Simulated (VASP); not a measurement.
All values below come from r2SCAN meta-GGA, VASP's PBE PAW potentials (set 64) (plane waves; VASP).

Input for VASP

**POSCAR**
```
Mg2Si
1.0
  0.0000000000   3.1640973793   3.1640973793
  3.1640973793   0.0000000000   3.1640973793
  3.1640973793   3.1640973793   0.0000000000
Mg Si
2 1
Cart
  1.5820486896   1.5820486896   1.5820486896
  4.7461460689   4.7461460689   4.7461460689
  0.0000000000   3.1640973793   3.1640973793
```

**KPOINTS**
```
kpoints
0
G
  7 7 7
```

**KPOINTS_OPT**
```
k-points along high-symmetry lines
10
Line-mode
Reciprocal
  0.000000   0.000000   0.000000 ! GAMMA
  0.500000   0.000000   0.500000 ! X

  0.500000   0.000000   0.500000 ! X
  0.625000   0.250000   0.625000 ! U

  0.375000   0.375000   0.750000 ! K
  0.000000   0.000000   0.000000 ! GAMMA

  0.000000   0.000000   0.000000 ! GAMMA
  0.500000   0.500000   0.500000 ! L

  0.500000   0.500000   0.500000 ! L
  0.500000   0.250000   0.750000 ! W

  0.500000   0.250000   0.750000 ! W
  0.500000   0.000000   0.500000 ! X
```

**INCAR**
```
ISIF=2
LMIXTAU=.True.
LWAVE=.False.
ALGO=Normal
PREC=Accurate
ENCUT=520   # plane-wave cut-off (eV)
ISMEAR=-5   # tetrahedra, Bloechl
EDIFF=1E-7
SYSTEM=Mg2Si
LASPH=.True.
NELM=100   # most electronic steps
LREAL=.False.   # projection in real space or not
LORBIT=11   # lm-projected
NEDOS=601
METAGGA=R2SCAN
LCHARG=.False.
```

POTCAR, in this order: Mg Si (PBE.64 set). Program: vasp_std.

What VASP printed:

**OUTCAR**
```
 ion  position               nearest neighbor table
   1  0.250  0.250  0.250-   3 2.74   3 2.74   3 2.74   3 2.74   2 3.16   2 3.16   2 3.16   2 3.16
                             2 3.16   2 3.16
   2  0.750  0.750  0.750-   3 2.74   3 2.74   3 2.74   3 2.74   1 3.16   1 3.16   1 3.16   1 3.16
                             1 3.16   1 3.16
   3  0.000  0.000  0.000-   1 2.74   2 2.74   2 2.74   2 2.74   2 2.74   1 2.74   1 2.74   1 2.74
  LATTYP: Found a face centered cubic cell.
 ALAT       =     6.3281947586
 Subroutine PRICEL returns:
 Original cell was already a primitive cell.
 Subroutine GETGRP returns: Found 48 space group operations
The static configuration has the point symmetry O_h .
The dynamic configuration has the point symmetry O_h .
 Subroutine INISYM returns: Found 48 space group operations
 Subroutine IBZKPT returns following result:
 Found     20 irreducible k-points:

 Following reciprocal coordinates:
            Coordinates               Weight
  0.000000  0.000000  0.000000      1.000000
  0.142857  0.000000  0.000000      8.000000
  0.285714  0.000000  0.000000      8.000000
  0.428571  0.000000  0.000000      8.000000
  0.142857  0.142857  0.000000      6.000000
  0.285714  0.142857  0.000000     24.000000
  0.428571  0.142857  0.000000     24.000000
 -0.428571  0.142857  0.000000     24.000000
 -0.285714  0.142857  0.000000     24.000000
 -0.142857  0.142857  0.000000     12.000000
  0.285714  0.285714  0.000000      6.000000
  0.428571  0.285714  0.000000     24.000000
 -0.428571  0.285714  0.000000     24.000000
 -0.285714  0.285714  0.000000     12.000000
  0.428571  0.428571  0.000000      6.000000
 -0.428571  0.428571  0.000000     12.000000
  0.428571  0.285714  0.142857     24.000000
 -0.428571  0.285714  0.142857     48.000000
 -0.428571  0.428571  0.142857     24.000000
 -0.285714  0.428571  0.142857     24.000000
   k-points           NKPTS =     20   k-points in BZ     NKDIM =     20   number of bands    NBANDS=      8
   number of dos      NEDOS =    601   number of ions     NIONS =      3
   total plane-waves  NPLWV =  46656
   dimension x,y,z NGX =    36 NGY =   36 NGZ =   36
   dimension x,y,z NGXF=    72 NGYF=   72 NGZF=   72
   ions per type =               2   1
   PREC   = accura    normal or accurate (medium, high low for compatibility)
   ISTART =      0    job   : 0-new  1-cont  2-samecut
   ICHARG =      2    charge: 1-file 2-atom 10-const
   ISPIN  =      1    spin polarized calculation?
   LNONCOLLINEAR =      F non collinear calculations
   LSORBIT =      F    spin-orbit coupling
   INIWAV =      1    electr: 0-lowe 1-rand  2-diag
   ENCUT  =  520.0 eV  38.22 Ry    6.18 a.u.   8.32  8.32  8.32*2*pi/ulx,y,z
   NELM   =    100;   NELMIN=  2; NELMDL= -5     # of ELM steps
   EDIFF  = 0.1E-06   stopping-criterion for ELM
   LREAL  =      F    real-space projection
   NLSPLINE    = F    spline interpolate recip. space projectors
   LMAXMIX     =    2 max onsite mixed and CHGCAR
   VOSKOWN=      0    Vosko Wilk Nusair interpolation
   EDIFFG = 0.1E-05   stopping-criterion for IOM
   NSW    =      0    number of steps for IOM
   NBLOCK =      1;   KBLOCK =      1    inner block; outer block
   IBRION =     -1    ionic relax: 0-MD 1-quasi-New 2-CG
   NFREE  =      0    steps in history (QN), initial steepest desc. (CG)
   ISIF   =      2    stress and relaxation
   ISYM   =      2    0-nonsym 1-usesym 2-fastsym
   TEIN   =    0.0    initial temperature
   TEBEG  =    0.0;   TEEND  =   0.0 temperature during run
   SMASS  =  -3.00    Nose mass-parameter (am)
   PSTRESS=    0.0 pullay stress
   NELECT =       8.0000    total number of electrons
   EFERMI =   0.00;   METHOD = LEGACY
   ISMEAR =    -5;   SIGMA  =   0.20  broadening in eV -4-tet -1-fermi 0-gaus
   IALGO  =     38    algorithm
   LDIAG  =      T    sub-space diagonalisation (order eigenvalues)
...
```

OSZICAR:
```
       N       E                     dE             d eps       ncg     rms          rms(c)
DAV:   1    -0.113336177501E+01   -0.11334E+01   -0.29588E+03   320   0.765E+02
DAV:   2    -0.183734382261E+02   -0.17240E+02   -0.16531E+02   464   0.706E+01
DAV:   3    -0.187381206214E+02   -0.36468E+00   -0.36468E+00   424   0.118E+01
DAV:   4    -0.187396231539E+02   -0.15025E-02   -0.15025E-02   504   0.940E-01
DAV:   5    -0.187396260619E+02   -0.29081E-05   -0.29081E-05   448   0.344E-02    0.421E+00
DAV:   6    -0.177411284539E+02    0.99850E+00   -0.10937E+00   400   0.569E+00    0.290E+00
DAV:   7    -0.176491307636E+02    0.91998E-01   -0.64747E-01   416   0.366E+00    0.130E+00
DAV:   8    -0.176505701478E+02   -0.14394E-02   -0.23888E-01   344   0.296E+00    0.616E-01
DAV:   9    -0.176774035474E+02   -0.26833E-01   -0.50814E-02   328   0.155E+00    0.161E-01
DAV:  10    -0.176792933211E+02   -0.18898E-02   -0.44174E-03   336   0.576E-01    0.587E-02
DAV:  11    -0.176785429008E+02    0.75042E-03   -0.22329E-04   472   0.170E-01    0.444E-02
DAV:  12    -0.176797434792E+02   -0.12006E-02   -0.76955E-04   336   0.268E-01    0.129E-02
DAV:  13    -0.176797752851E+02   -0.31806E-04   -0.11624E-04   352   0.818E-02    0.809E-03
DAV:  14    -0.176797721081E+02    0.31770E-05   -0.79029E-06   392   0.337E-02    0.433E-03
DAV:  15    -0.176797767711E+02   -0.46631E-05   -0.71229E-06   352   0.339E-02    0.258E-03
DAV:  16    -0.176797784829E+02   -0.17118E-05   -0.62215E-07   376   0.972E-03    0.167E-03
DAV:  17    -0.176797783100E+02    0.17290E-06   -0.10216E-06   352   0.109E-02    0.325E-04
DAV:  18    -0.176797784032E+02   -0.93209E-07   -0.16774E-07   280   0.386E-03
   1 F= -.17679778E+02 E0= -.17679778E+02  d E =0.000000E+00
       N       E                     dE             ncg
       N       E                     dE             ncg
       N       E                     dE             ncg
```

OUTCAR:
```
------------------------ aborting loop because EDIFF is reached ----------------------------------------
  FORCE on cell =-STRESS in cart. coord.  units (eV):
  Direction    XX          YY          ZZ          XY          YZ          ZX
  --------------------------------------------------------------------------------------
  Total       -0.0063224     -0.0063224     -0.0063224      0.0000000      0.0000000     -0.0000000
  in kB       -0.1598858     -0.1598858     -0.1598858      0.0000000      0.0000000     -0.0000000
  external PRESSURE =      -0.1598858 kB  Pullay stress =       0.0000000 kB
  volume of cell :       63.35
      direct lattice vectors                 reciprocal lattice vectors
     0.000000000  3.164097379  3.164097379    -0.158022949  0.158022949  0.158022949
     3.164097379  0.000000000  3.164097379     0.158022949 -0.158022949  0.158022949
     3.164097379  3.164097379  0.000000000     0.158022949  0.158022949 -0.158022949
 POSITION                                       TOTAL-FORCE (eV/Angst)
 -----------------------------------------------------------------------------------
      1.58205      1.58205      1.58205         0.000000      0.000000     -0.000000
      4.74615      4.74615      4.74615        -0.000000     -0.000000      0.000000
      0.00000      0.00000      0.00000        -0.000000     -0.000000      0.000000
 -----------------------------------------------------------------------------------
    total drift:                               -0.000000     -0.000000     -0.000000
  FREE ENERGIE OF THE ION-ELECTRON SYSTEM (eV)
  ---------------------------------------------------
  free  energy   TOTEN  =       -17.6797784032 eV

  energy  without entropy=      -17.6797784032  energy(sigma->0) =      -17.67977840

 total charge

# of ion       s       p       d       tot
------------------------------------------
    1        0.169   0.143   0.024   0.335
    2        0.169   0.143   0.024   0.335
    3        0.745   0.996   0.000   1.741
--------------------------------------------------
tot          1.082   1.282   0.047   2.412
```
(Selected blocks of OUTCAR.)

The compound is Mg2Si in the antifluorite structure. It was relaxed first.
